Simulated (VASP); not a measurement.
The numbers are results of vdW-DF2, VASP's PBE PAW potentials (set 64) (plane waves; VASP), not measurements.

VASP ran on this input.

### INCAR
```
# general
SYSTEM    =  Yb
PREC      =  Accurate
ENCUT     =  520
LREAL     =  F
LASPH     =  T

# electronic loop
EDIFF     =  1E-7
NELM      =  100
ALGO      =  Normal
LMAXMIX   =  6

# smearing
ISMEAR    =  -5

# functional
GGA       =  ML
LUSE_VDW  =  T
AGGAC     =  0.0
ZAB_VDW   =  -1.8867

# ions
ISIF      =  2

# output
LWAVE     =  F
LCHARG    =  T
LORBIT    =  11
NEDOS     =  601
```

File POSCAR:
```
Yb
3.857620
  0.0000000000   0.7071067569   0.7071067569
  0.7071067569   0.0000000000   0.7071067569
  0.7071067569   0.7071067569   0.0000000000
Yb
1
Cartesian
  0.0000000000   0.0000000000   0.0000000000
```

KPOINTS:
```
kpoints
0
gamma
13 13 13
0 0 0
```

POTCAR, in this order: Yb_2 (PBE.64 set). Program: vasp_std.

The 4f electrons are frozen in the core of the Yb_2 potential, so the 4f levels are missing from the bands. The potential describes divalent Yb, whose full 4f shell has no magnetic moment.

Predict the energy per atom (σ→0), band gap (on the k-mesh).

```json
{
  "energy per atom (σ→0)": "1.231 eV/atom",
  "band gap (on the k-mesh)": "none (metal, semimetal or under 0.01 eV)"
}
```

OSZICAR:
```
...
DAV:   7     0.123114522064E+01   -0.77515E-02   -0.89361E-03  1480   0.656E-01    0.765E-02
DAV:   8     0.123081507142E+01   -0.33015E-03   -0.62884E-04  1472   0.195E-01    0.513E-02
DAV:   9     0.123076845880E+01   -0.46613E-04   -0.72676E-05  1544   0.709E-02    0.110E-02
DAV:  10     0.123076911979E+01    0.66100E-06   -0.21201E-05  1552   0.419E-02    0.763E-03
DAV:  11     0.123076884230E+01   -0.27749E-06   -0.71632E-07  2072   0.812E-03    0.244E-03
DAV:  12     0.123076851383E+01   -0.32847E-06   -0.23471E-07  1520   0.462E-03    0.293E-04
DAV:  13     0.123076852632E+01    0.12489E-07   -0.16513E-08   728   0.125E-03
   1 F= 0.12307685E+01 E0= 0.12307685E+01  d E =0.000000E+00
```

The compound is Yb in the fcc structure. It was relaxed first.
